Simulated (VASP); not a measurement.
**ScIr: accuracy against cost in the SCF threshold and SCF solver**

A convergence test on ScIr: the SCF threshold and SCF solver. The atoms are off their equilibrium sites, so that forces can be compared too. The series runs use r2SCAN. The SCF threshold tried: EDIFF = 0.01; EDIFF = 0.001; EDIFF = 1E-04; EDIFF = 1E-05; EDIFF = 1E-06; EDIFF = 1E-08. The SCF solver tried: ALGO = Normal; ALGO = Fast; ALGO = VeryFast; ALGO = All; ALGO = Damped; AMIX = 0.1, BMIX = 0.01; AMIX = 0.8; IMIX = 1, AMIX = 0.2. The atoms of the start are displaced at random from the sites of a Pm-3m cell.

Calculated with VASP 6.6.1; r2SCAN; plane waves and PAW (Sc_sv, Ir).

### Step 1. Starting point

It takes space group P1 (No. 1, triclinic). Conventional cell: a = 3.206 Å, b = 3.206 Å, c = 3.206 Å, α = 90.00°, β = 90.00°, γ = 90.00°. Nearest to Sc lie 8 Ir at 2.69 to 2.86 Å. Nearest to Ir lie 8 Sc at 2.69 to 2.86 Å. Farther neighbours are not listed.

### Step 2. SCF threshold: EDIFF = 0.01

EDIFF stops the electronic loop; forces need it tighter than energies do. r2SCAN adds the kinetic-energy density, costs more than a GGA and is run with LASPH.

INCAR reads:

```
SYSTEM = ScIr
PREC = Accurate
ENCUT = 400
EDIFF = 0.01
NELM = 100
ISMEAR = -1
SIGMA = 0.05
LREAL = .FALSE.
ALGO = Normal
METAGGA = R2SCAN
LASPH = .TRUE.
NBANDS = 16
LORBIT = 11
LWAVE = .FALSE.
LCHARG = .FALSE.
KPAR = 2
ISIF = 2
```

POSCAR reads:

```
ScIr
1.0
    3.2060000000      0.0000000000      0.0000000000
    0.0000000000      3.2060000000      0.0000000000
    0.0000000000      0.0000000000      3.2060000000
Sc Ir
1 1
Direct
    0.5051160000      0.5158180000      0.4908440000
    0.0012020000     -0.0014430000      0.0170430000
```

KPOINTS reads:

```
Automatic mesh
0
Gamma
6 6 6
0 0 0
```

Potentials, in the order of the species: Sc_sv and Ir (PBE family, release 64).

The run is started by

```console
> mpirun -np 2 vasp_std
```

What it wrote:

```text
[banner, memory and clock lines left out]
running    2 mpi-ranks, on    1 nodes
 distrk:  each k-point on    1 cores,    2 groups
 distr:  one band on    1 cores,    1 groups

 POSCAR found type information on POSCAR ScIr
 POSCAR found :  2 types and       2 ions
|                                                                             |
|               ----> ADVICE to this user running VASP <----                  |
|                                                                             |
|     You enforced a specific xc type in the INCAR file but a different       |
|     [... a line on the potential file left out ...]
|     I HOPE YOU KNOW WHAT YOU ARE DOING!                                     |
|                                                                             |

 LDA part: xc-table for (None), standard interpolation
 POSCAR, INCAR and KPOINTS ok, starting setup
 FFT: planning ... GRIDC
 FFT: planning ... GRID_SOFT
 FFT: planning ... GRID
 WAVECAR not read
 entering main loop
       N       E                     dE             d eps       ncg     rms          rms(c)
DAV:   1     0.130639250280E+03    0.13064E+03   -0.91545E+03  3720   0.113E+03
DAV:   2    -0.632169257824E+02   -0.19386E+03   -0.18816E+03  3744   0.400E+02
DAV:   3    -0.714020234870E+02   -0.81851E+01   -0.78382E+01  5016   0.889E+01
DAV:   4    -0.715589725473E+02   -0.15695E+00   -0.15673E+00  4104   0.134E+01
DAV:   5    -0.715646113659E+02   -0.56388E-02   -0.56387E-02  4632   0.237E+00    0.139E+01
DAV:   6    -0.659160530133E+02    0.56486E+01   -0.40834E+00  4552   0.297E+01    0.333E+00
DAV:   7    -0.659227538767E+02   -0.67009E-02   -0.12127E+00  5512   0.133E+01    0.284E+00
DAV:   8    -0.658474858589E+02    0.75268E-01   -0.22211E-01  5816   0.482E+00    0.116E+00
DAV:   9    -0.658455366621E+02    0.19492E-02   -0.56171E-02  3672   0.240E+00
   1 F= -.65845537E+02 E0= -.65842488E+02  d E =-.609694E-02
```

It took 97 s on 2 MPI ranks of AMD EPYC 7R43, shared host; peak memory 0.28 GiB; 3.2 min of CPU time.

The logs omit lines about the potential files and the build; timing stands in the text.

From OUTCAR (step 2):

```text
ion  position               nearest neighbor table
   1  0.505  0.516  0.491-   2 2.69   2 2.70   2 2.75   2 2.77   2 2.79   2 2.80   2 2.85   2 2.86

  LATTYP: Found a simple cubic cell.
 ALAT       =     3.2060000000

 Subroutine GETGRP returns: Found  1 space group operations
 (whereof  1 operations were pure point group operations)

The static configuration has the point symmetry C_1 .

 Found    112 irreducible k-points:

   k-points           NKPTS =    112   k-points in BZ     NKDIM =    112   number of bands    NBANDS=     16

   dimension x,y,z NGX =    24 NGY =   24 NGZ =   24
   dimension x,y,z NGXF=    48 NGYF=   48 NGZF=   48

   ENCUT  =  400.0 eV  29.40 Ry    5.42 a.u.   5.23  5.23  5.23*2*pi/ulx,y,z

   NELECT =      20.0000    total number of electrons

 k-points in reciprocal lattice and weights: Automatic mesh
   0.00000000  0.00000000  0.00000000       0.005
   0.16666667  0.00000000  0.00000000       0.009
   0.00000000  0.16666667  0.00000000       0.009
   0.00000000  0.00000000  0.16666667       0.009
   0.33333333  0.00000000  0.00000000       0.009
   0.00000000  0.33333333  0.00000000       0.009
   0.00000000  0.00000000  0.33333333       0.009
   0.50000000  0.00000000  0.00000000       0.005
   0.00000000  0.50000000  0.00000000       0.005
[...]
0.50000000  0.33333333  0.50000000       0.009
   0.50000000  0.50000000  0.50000000       0.005

 average (electrostatic) potential at core
       1 -47.6194       2 -56.0640

 E-fermi :   7.2516

 k-point     1 :       0.0000    0.0000    0.0000
  band No.  band energies     occupation
    ...
      6       2.0972      2.00000
      7       2.1200      2.00000
      8       5.2044      2.00000
      9       5.2451      2.00000
     10       5.2455      2.00000
     11       9.7684      0.00000
     12       9.8394      0.00000
     13      11.8541      0.00000
     14      11.8547      0.00000
     15      11.9118      0.00000
    ...

 k-point     2 :       0.1667    0.0000    0.0000
  band No.  band energies     occupation
    ...
      6       2.3321      2.00000
      7       2.4859      2.00000
      8       5.0717      2.00000
      9       5.1027      2.00000
     10       5.3639      2.00000
     11       9.2626      0.00000
     12       9.9127      0.00000
     13      10.8976      0.00000
     14      10.9333      0.00000
     15      11.6344      0.00000
    ...

 k-point     3 :       0.0000    0.1667    0.0000
  band No.  band energies     occupation
    ...
      6       2.3250      2.00000
      7       2.4935      2.00000
      8       5.0796      2.00000
      9       5.1054      2.00000
     10       5.3547      2.00000
     11       9.2918      0.00000
     12       9.8893      0.00000
     13      10.8719      0.00000
     14      10.9168      0.00000
     15      11.6457      0.00000
    ...

  Total        1.4416715      1.4041250      1.3558547      0.0102169     -0.0670867     -0.0155187
  in kB       70.0948859     68.2693549     65.9224235      0.4967499     -3.2617925     -0.7545291
  external PRESSURE =      68.0955548 kB  Pullay stress =       0.0000000 kB

  energy-cutoff  :      400.00
  volume of cell :       32.95
      direct lattice vectors                 reciprocal lattice vectors
     3.206000000  0.000000000  0.000000000     0.311915159  0.000000000  0.000000000
     0.000000000  3.206000000  0.000000000     0.000000000  0.311915159  0.000000000
     0.000000000  0.000000000  3.206000000     0.000000000  0.000000000  0.311915159

 POSITION                                       TOTAL-FORCE (eV/Angst)
 -----------------------------------------------------------------------------------
      1.61940      1.65371      1.57365        -0.084243     -0.370232      0.555887
      0.00385      3.20137      0.05464         0.084243      0.370232     -0.555887
 -----------------------------------------------------------------------------------
    total drift:                               -0.000305     -0.002959      0.002457

  FREE ENERGIE OF THE ION-ELECTRON SYSTEM (eV)
  ---------------------------------------------------
  free  energy   TOTEN  =       -65.8455366621 eV

  energy  without entropy=      -65.8394397216  energy(sigma->0) =      -65.84248819

 total charge
# of ion       s       p       d       tot
------------------------------------------
    1        2.265   6.231   1.088   9.584
    2        0.707   0.514   7.090   8.311
--------------------------------------------------
tot          2.973   6.744   8.179  17.896

[... 3 further parts left out ...]
```

The k-mesh is coarse for a metal. The PAW data sets were made with PBE, which is usual practice but a small mismatch for other functionals.

Numbers from this step:

- SCF cycles: 9
- electrons: 20
- bands: 16
- irreducible k-points: 112
- symmetry operations: 1
- free energy (TOTEN): -65.8455 eV
- energy at zero smearing: -65.8425 eV
- Fermi energy: 7.252 eV
- pressure: 6.810 GPa
- metallic: yes

The series starts at -32.9212 eV an atom and 6.81 GPa, after 9 cycles in 97 s.

### Step 3. SCF threshold: EDIFF = 0.001

INCAR, as its differences from that of step 2:

```diff
@@ -3,3 +3,3 @@
 ENCUT = 400
-EDIFF = 0.01
+EDIFF = 0.001
 NELM = 100
```

POSCAR is that of step 2.

KPOINTS is that of step 2.

The run is started by

```console
> mpirun -np 2 vasp_std
```

What it wrote:

```text
[banner, memory and clock lines left out]
running    2 mpi-ranks, on    1 nodes
[...]
[... a notice as in an earlier step ...]

 LDA part: xc-table for (None), standard interpolation
 POSCAR, INCAR and KPOINTS ok, starting setup
[...]
entering main loop
       N       E                     dE             d eps       ncg     rms          rms(c)
[... 4 cycles as in an earlier step ...]
DAV:   5    -0.715646889032E+02   -0.57164E-02   -0.57163E-02  5240   0.237E+00    0.139E+01
DAV:   6    -0.659160586059E+02    0.56486E+01   -0.40818E+00  4552   0.297E+01    0.333E+00
DAV:   7    -0.659227243244E+02   -0.66657E-02   -0.12124E+00  5520   0.133E+01    0.284E+00
DAV:   8    -0.658474902965E+02    0.75234E-01   -0.22173E-01  5816   0.481E+00    0.116E+00
DAV:   9    -0.658455772117E+02    0.19131E-02   -0.56565E-02  4152   0.240E+00    0.289E-01
DAV:  10    -0.658457067585E+02   -0.12955E-03   -0.35753E-03  4400   0.851E-01
   1 F= -.65845707E+02 E0= -.65842790E+02  d E =-.583444E-02
```

It took 2.5 min on 2 MPI ranks; peak memory 0.28 GiB.

Parts of OUTCAR (step 3):

```text
  Total        0.6695583      0.6310821      0.5833721      0.0114166     -0.0729604     -0.0169299
  in kB       32.5543059     30.6835680     28.3638812      0.5550808     -3.5473741     -0.8231401
  external PRESSURE =      30.5339184 kB  Pullay stress =       0.0000000 kB

 POSITION                                       TOTAL-FORCE (eV/Angst)
 -----------------------------------------------------------------------------------
      1.61940      1.65371      1.57365        -0.085643     -0.377462      0.567222
      0.00385      3.20137      0.05464         0.085643      0.377462     -0.567222
 -----------------------------------------------------------------------------------
    total drift:                                0.000354     -0.002240      0.001079

  FREE ENERGIE OF THE ION-ELECTRON SYSTEM (eV)
  ---------------------------------------------------
  free  energy   TOTEN  =       -65.8457067585 eV

  energy  without entropy=      -65.8398723143  energy(sigma->0) =      -65.84278954

[... 2 parts as in an earlier step ...]

[... 1 further part left out ...]
[key lines of the parts left out:]
E-fermi :   7.2647
```

Against the run before the energy moves by -0.15 meV an atom and the pressure by -3.76 GPa, after 10 cycles in 2.5 min.

### Step 4. SCF threshold: EDIFF = 1E-04

INCAR, as its differences from that of step 3:

```diff
@@ -3,3 +3,3 @@
 ENCUT = 400
-EDIFF = 0.001
+EDIFF = 1E-04
 NELM = 100
```

POSCAR is that of step 3.

KPOINTS is that of step 3.

The run is started by

```console
> mpirun -np 2 vasp_std
```

What it wrote:

```text
[... set-up lines as in an earlier step ...]
 entering main loop
       N       E                     dE             d eps       ncg     rms          rms(c)
[... 4 cycles as in an earlier step ...]
DAV:   5    -0.715646890559E+02   -0.57165E-02   -0.57164E-02  5248   0.237E+00    0.139E+01
DAV:   6    -0.659160589598E+02    0.56486E+01   -0.40818E+00  4552   0.297E+01    0.333E+00
DAV:   7    -0.659227238866E+02   -0.66649E-02   -0.12124E+00  5520   0.133E+01    0.284E+00
DAV:   8    -0.658474900749E+02    0.75234E-01   -0.22173E-01  5816   0.481E+00    0.116E+00
DAV:   9    -0.658455773038E+02    0.19128E-02   -0.56569E-02  4152   0.240E+00    0.289E-01
DAV:  10    -0.658457233849E+02   -0.14608E-03   -0.37430E-03  5368   0.851E-01    0.109E-01
DAV:  11    -0.658458070810E+02   -0.83696E-04   -0.55821E-04  4360   0.286E-01
   1 F= -.65845807E+02 E0= -.65842924E+02  d E =-.576534E-02
```

Wall time 2.6 min (2 MPI ranks); peak memory 0.28 GiB.

OUTCAR, selected parts (step 4):

```text
  Total        0.5958472      0.5574993      0.5100949      0.0113057     -0.0732359     -0.0168994
  in kB       28.9704288     27.1059314     24.8011048      0.5496907     -3.5607717     -0.8216587
  external PRESSURE =      26.9591550 kB  Pullay stress =       0.0000000 kB

 POSITION                                       TOTAL-FORCE (eV/Angst)
 -----------------------------------------------------------------------------------
      1.61940      1.65371      1.57365        -0.085182     -0.375503      0.564637
      0.00385      3.20137      0.05464         0.085182      0.375503     -0.564637
 -----------------------------------------------------------------------------------
    total drift:                                0.001379      0.001170     -0.003021

  FREE ENERGIE OF THE ION-ELECTRON SYSTEM (eV)
  ---------------------------------------------------
  free  energy   TOTEN  =       -65.8458070810 eV

  energy  without entropy=      -65.8400417375  energy(sigma->0) =      -65.84292441

[... 2 parts as in an earlier step ...]

[... 1 further part left out ...]
[key lines of the parts left out:]
E-fermi :   7.2699
```

Against the run before the energy moves by -0.07 meV an atom and the pressure by -0.36 GPa, after 11 cycles in 2.6 min.

### Step 5. SCF threshold: EDIFF = 1E-05

INCAR, as its differences from that of step 4:

```diff
@@ -3,3 +3,3 @@
 ENCUT = 400
-EDIFF = 1E-04
+EDIFF = 1E-05
 NELM = 100
```

POSCAR is that of step 4.

KPOINTS is that of step 4.

The run is started by

```console
> mpirun -np 2 vasp_std
```

What it wrote:

```text
[... set-up lines as in an earlier step ...]
 entering main loop
       N       E                     dE             d eps       ncg     rms          rms(c)
[... 10 cycles as in an earlier step ...]
DAV:  11    -0.658458089833E+02   -0.85598E-04   -0.57723E-04  5184   0.286E-01    0.260E-02
DAV:  12    -0.658457822212E+02    0.26762E-04   -0.74493E-05  5016   0.914E-02    0.470E-03
DAV:  13    -0.658457833495E+02   -0.11283E-05   -0.27865E-06  1896   0.195E-02
   1 F= -.65845783E+02 E0= -.65842894E+02  d E =-.577773E-02
```

It took 2.6 min on 2 MPI ranks; peak memory 0.28 GiB.

From OUTCAR (step 5):

```text
  Total        0.6652724      0.6270613      0.5799579      0.0112725     -0.0730151     -0.0168627
  in kB       32.3459200     30.4880754     28.1978840      0.5480765     -3.5500379     -0.8198728
  external PRESSURE =      30.3439598 kB  Pullay stress =       0.0000000 kB

 POSITION                                       TOTAL-FORCE (eV/Angst)
 -----------------------------------------------------------------------------------
      1.61940      1.65371      1.57365        -0.085180     -0.375599      0.564775
      0.00385      3.20137      0.05464         0.085180      0.375599     -0.564775
 -----------------------------------------------------------------------------------
    total drift:                                0.001142     -0.000061     -0.001265

  FREE ENERGIE OF THE ION-ELECTRON SYSTEM (eV)
  ---------------------------------------------------
  free  energy   TOTEN  =       -65.8457833495 eV

  energy  without entropy=      -65.8400056232  energy(sigma->0) =      -65.84289449

[... 2 parts as in an earlier step ...]

[... 1 further part left out ...]
[key lines of the parts left out:]
E-fermi :   7.2666
```

Against the run before the energy moves by +0.01 meV an atom and the pressure by +0.34 GPa, after 13 cycles in 2.6 min.

### Step 6. SCF threshold: EDIFF = 1E-06

INCAR, as its differences from that of step 5:

```diff
@@ -3,3 +3,3 @@
 ENCUT = 400
-EDIFF = 1E-05
+EDIFF = 1E-06
 NELM = 100
```

POSCAR is that of step 5.

KPOINTS is that of step 5.

The run is started by

```console
> mpirun -np 2 vasp_std
```

What it wrote:

```text
[... set-up lines as in an earlier step ...]
 entering main loop
       N       E                     dE             d eps       ncg     rms          rms(c)
[... 11 cycles as in an earlier step ...]
DAV:  12    -0.658457823406E+02    0.26643E-04   -0.75686E-05  6008   0.914E-02    0.485E-03
DAV:  13    -0.658457835121E+02   -0.11715E-05   -0.21345E-06  3560   0.153E-02    0.236E-03
DAV:  14    -0.658457833289E+02    0.18317E-06   -0.34846E-07  2056   0.708E-03
   1 F= -.65845783E+02 E0= -.65842896E+02  d E =-.577546E-02
```

Elapsed: 2.8 min, on 2 MPI ranks; peak memory 0.28 GiB; 5.5 min of CPU time.

From OUTCAR (step 6):

```text
  Total        0.6671672      0.6289675      0.5818612      0.0112893     -0.0731163     -0.0168816
  in kB       32.4380501     30.5807590     28.2904240      0.5488944     -3.5549540     -0.8207942
  external PRESSURE =      30.4364110 kB  Pullay stress =       0.0000000 kB

 POSITION                                       TOTAL-FORCE (eV/Angst)
 -----------------------------------------------------------------------------------
      1.61940      1.65371      1.57365        -0.085182     -0.375581      0.564720
      0.00385      3.20137      0.05464         0.085182      0.375581     -0.564720
 -----------------------------------------------------------------------------------
    total drift:                                0.000950     -0.000784     -0.000246

  FREE ENERGIE OF THE ION-ELECTRON SYSTEM (eV)
  ---------------------------------------------------
  free  energy   TOTEN  =       -65.8457833289 eV

  energy  without entropy=      -65.8400078662  energy(sigma->0) =      -65.84289560

[... 2 parts as in an earlier step ...]

[... 1 further part left out ...]
[key lines of the parts left out:]
E-fermi :   7.2665
```

Against the run before the energy stays within 0.01 meV an atom; the pressure moves by +0.01 GPa, after 14 cycles in 2.8 min.

### Step 7. SCF threshold: EDIFF = 1E-08

INCAR, as its differences from that of step 6:

```diff
@@ -3,3 +3,3 @@
 ENCUT = 400
-EDIFF = 1E-06
+EDIFF = 1E-08
 NELM = 100
```

POSCAR is that of step 6.

KPOINTS is that of step 6.

The run is started by

```console
> mpirun -np 2 vasp_std
```

What it wrote:

```text
[... set-up lines as in an earlier step ...]
 entering main loop
       N       E                     dE             d eps       ncg     rms          rms(c)
[... 12 cycles as in an earlier step ...]
DAV:  13    -0.658457835358E+02   -0.11952E-05   -0.23674E-06  5496   0.153E-02    0.271E-03
DAV:  14    -0.658457834023E+02    0.13353E-06   -0.19766E-07  3856   0.394E-03    0.688E-04
DAV:  15    -0.658457835874E+02   -0.18511E-06   -0.90191E-09  2896   0.140E-03    0.165E-04
DAV:  16    -0.658457836410E+02   -0.53610E-07   -0.49702E-09  2176   0.810E-04    0.140E-04
DAV:  17    -0.658457836486E+02   -0.75800E-08   -0.10926E-09  1944   0.541E-04
   1 F= -.65845784E+02 E0= -.65842896E+02  d E =-.577451E-02
```

Wall time 2.8 min (2 MPI ranks); peak memory 0.27 GiB.

From OUTCAR (step 7):

```text
  Total        0.6650836      0.6268347      0.5797061      0.0112781     -0.0730632     -0.0168673
  in kB       32.3367430     30.4770610     28.1856419      0.5483481     -3.5523754     -0.8200999
  external PRESSURE =      30.3331486 kB  Pullay stress =       0.0000000 kB

 POSITION                                       TOTAL-FORCE (eV/Angst)
 -----------------------------------------------------------------------------------
      1.61940      1.65371      1.57365        -0.085189     -0.375606      0.564762
      0.00385      3.20137      0.05464         0.085189      0.375606     -0.564762
 -----------------------------------------------------------------------------------
    total drift:                                0.000958     -0.000773     -0.000273

  FREE ENERGIE OF THE ION-ELECTRON SYSTEM (eV)
  ---------------------------------------------------
  free  energy   TOTEN  =       -65.8457836486 eV

  energy  without entropy=      -65.8400091416  energy(sigma->0) =      -65.84289640

[... 2 parts as in an earlier step ...]

[... 1 further part left out ...]
[key lines of the parts left out:]
E-fermi :   7.2666
```

Against the run before the energy stays within 0.01 meV an atom; the pressure moves by -0.01 GPa, after 17 cycles in 2.8 min.

### Step 8. The SCF threshold series as a table

This step: convergence of r2SCAN results with the threshold; plane waves and PAW (VASP 6.6.1).

No new run; the numbers come from the runs before.

Differences are taken from the run with EDIFF = 1E-08. Results of the series, by row:

```tsv
setting	status	energy less the reference (meV/atom)	pressure (GPa)	largest force difference (meV/Å)	SCF cycles	wall time (s)
EDIFF = 0.01	converged	0.2041	6.81	8.875	9	97
EDIFF = 0.001	converged	0.05343	3.053	2.46	10	149.1
EDIFF = 1E-04	converged	-0.01401	2.696	0.125	11	153.1
EDIFF = 1E-05	converged	9.55e-4	3.034	0.013	13	155.1
EDIFF = 1E-06	converged	4.00e-4	3.044	0.042	14	168.1
EDIFF = 1E-08	converged	0	3.033	0	17	170.1
```

(Part 1 of 3 ends here.)

[Lines on the potential files, build, host, timing and source positions are cut from VASP's logs without a mark.]

[Logs are printed without paths, hosts, clocks, repeated set-up lines and the standing remarks that a program may print on its own settings, such as how far it seeks lower states.]

[Hosts, paths, dates, database ids (printed as entryN), source tags and the programs' standing remarks are cut or masked in the printed files.]

[A measured line is paired with the nearest computed mode of its activity, which favours agreement.]

[In band tables of VASP the shares of atoms and orbitals are scaled to a sum of 1 inside the atoms' spheres.]
